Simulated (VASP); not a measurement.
All values below come from PW91 GGA, VASP's PBE PAW potentials (set 64) (plane waves; VASP).

A VASP calculation is set up with these files.

INCAR:
```
GGA=91
ENCUT=520   ! plane-wave cut-off (eV)
ALGO=Normal   ! blocked Davidson
NELM=100   ! most electronic steps
SIGMA=0.1   ! width (eV)
LASPH=.TRUE.   ! aspherical one-centre terms
EDIFF=1E-7   ! SCF stop (eV)
ISIF=2
SYSTEM=TiN
PREC=Accurate
LWAVE=.FALSE.
LMAXMIX=4   ! l cut-off of mixed one-centre charges
LCHARG=.FALSE.
ISMEAR=1
LREAL=.FALSE.
```

POSCAR:
```
TiN
1
    0.0000000000     2.1031669196     2.1031669196
    2.1031669196     0.0000000000     2.1031669196
    2.1031669196     2.1031669196     0.0000000000
Ti N
1 1
Direct
  0.0000000000   0.0000000000   0.0000000000
  0.5000000000   0.5000000000   0.5000000000
```

File KPOINTS:
```
Regular mesh
0
Gamma
15 15 15
0 0 0
```

POTCAR, in this order: Ti_sv N (PBE.64 set). Program: vasp_std.

The run wrote:

OSZICAR:
```
       N       E                     dE             d eps       ncg     rms          rms(c)
DAV:   1     0.143629226294E+03    0.14363E+03   -0.89840E+03  2896   0.170E+03
DAV:   2    -0.115176116123E+02   -0.15515E+03   -0.14795E+03  3000   0.420E+02
DAV:   3    -0.242199228215E+02   -0.12702E+02   -0.12400E+02  3552   0.117E+02
DAV:   4    -0.248676574098E+02   -0.64773E+00   -0.64355E+00  3940   0.255E+01
DAV:   5    -0.248867402894E+02   -0.19083E-01   -0.19080E-01  3772   0.371E+00    0.191E+01
DAV:   6    -0.199760863555E+02    0.49107E+01   -0.31690E+01  3500   0.725E+01    0.675E+00
DAV:   7    -0.197047371843E+02    0.27135E+00   -0.33375E+00  3348   0.239E+01    0.512E+00
DAV:   8    -0.197387686589E+02   -0.34031E-01   -0.82839E-01  3168   0.133E+01    0.294E+00
DAV:   9    -0.196817148833E+02    0.57054E-01   -0.15078E-01  3156   0.613E+00    0.109E+00
DAV:  10    -0.196779854898E+02    0.37294E-02   -0.63956E-02  3176   0.388E+00    0.511E-01
DAV:  11    -0.196766366938E+02    0.13488E-02   -0.63733E-03  3224   0.121E+00    0.124E-01
DAV:  12    -0.196765549963E+02    0.81698E-04   -0.79335E-04  4040   0.437E-01    0.337E-02
DAV:  13    -0.196765513954E+02    0.36010E-05   -0.86077E-05  3512   0.129E-01    0.104E-02
DAV:  14    -0.196765513796E+02    0.15766E-07   -0.42734E-06  3316   0.257E-02    0.201E-03
DAV:  15    -0.196765513207E+02    0.58872E-07   -0.30853E-07  3196   0.675E-03
   1 F= -.19676551E+02 E0= -.19676653E+02  d E =0.306534E-03
```

**OUTCAR**
```
------------------------ aborting loop because EDIFF is reached ----------------------------------------
  FORCE on cell =-STRESS in cart. coord.  units (eV):
  Direction    XX          YY          ZZ          XY          YZ          ZX
  --------------------------------------------------------------------------------------
  Total        1.0544325      1.0544325      1.0544325     -0.0000000      0.0000000      0.0000000
  in kB       90.7983873     90.7983873     90.7983873     -0.0000000      0.0000000      0.0000000
  external PRESSURE =      90.7983873 kB  Pullay stress =       0.0000000 kB
  volume of cell :       18.61
      direct lattice vectors                 reciprocal lattice vectors
     0.000000000  2.103166920  2.103166920    -0.237736718  0.237736718  0.237736718
     2.103166920  0.000000000  2.103166920     0.237736718 -0.237736718  0.237736718
     2.103166920  2.103166920  0.000000000     0.237736718  0.237736718 -0.237736718
 POSITION                                       TOTAL-FORCE (eV/Angst)
 -----------------------------------------------------------------------------------
      0.00000      0.00000      0.00000         0.000000      0.000000      0.000000
      2.10317      2.10317      2.10317        -0.000000      0.000000     -0.000000
 -----------------------------------------------------------------------------------
    total drift:                                0.000000     -0.000000     -0.000000
  FREE ENERGIE OF THE ION-ELECTRON SYSTEM (eV)
  ---------------------------------------------------
  free  energy   TOTEN  =       -19.6765513207 eV

  energy  without entropy=      -19.6768578546  energy(sigma->0) =      -19.67665350
```
(Selected blocks of OUTCAR.)

OUTCAR:
```
 val. band max:       11.6634957992   @ k =  -0.0667   0.0667   0.0000

 cond. band min:      11.6893717749   @ k =  -0.4667   0.2667   0.0667


 Fermi energy:        11.6892347660

 k-point     1 :       0.0000    0.0000    0.0000
  band No.  band energies     occupation
      1     -45.9593      2.00000
      2     -22.0318      2.00000
      3     -22.0318      2.00000
      4     -22.0318      2.00000
      5      -5.4732      2.00000
      6       9.6544      2.00000
      7       9.6544      2.00000
      8       9.6544      2.00000
      9      11.0802      2.00000
     10      11.0802      2.00000
     11      11.0802      2.00000
     12      12.3116     -0.00000

 k-point     2 :       0.0667    0.0000    0.0000
  band No.  band energies     occupation
      1     -45.9546      2.00000
      2     -22.0641      2.00000
      3     -22.0345      2.00000
      4     -22.0345      2.00000
      5      -5.3831      2.00000
      6       9.1456      2.00000
      7       9.2683      2.00000
      8       9.2683      2.00000
      9      11.2138      2.00000
     10      11.2138      2.00000
     11      11.3467      2.00001
     12      12.7137     -0.00000

 k-point     3 :       0.1333    0.0000    0.0000
  band No.  band energies     occupation
      1     -45.9413      2.00000
      2     -22.1542      2.00000
      3     -22.0419      2.00000
      4     -22.0419      2.00000
      5      -5.1229      2.00000
      6       8.1253      2.00000
      7       8.5353      2.00000
      8       8.5353      2.00000
      9      11.4895      2.01611
     10      11.4895      2.01611
     11      11.7486      0.16533
     12      13.6047     -0.00000

 k-point     4 :       0.2000    0.0000    0.0000
  band No.  band energies     occupation
      1     -45.9217      2.00000
      2     -22.2847      2.00000
      3     -22.0528      2.00000
      4     -22.0528      2.00000
      5      -4.7217      2.00000
      6       6.9706      2.00000
...
```

The compound is TiN in the rock salt structure. This cell is one point of a volume scan, at 0.97 of the reference volume. The electron count is odd and the run is not spin-polarised, which forces a metal.
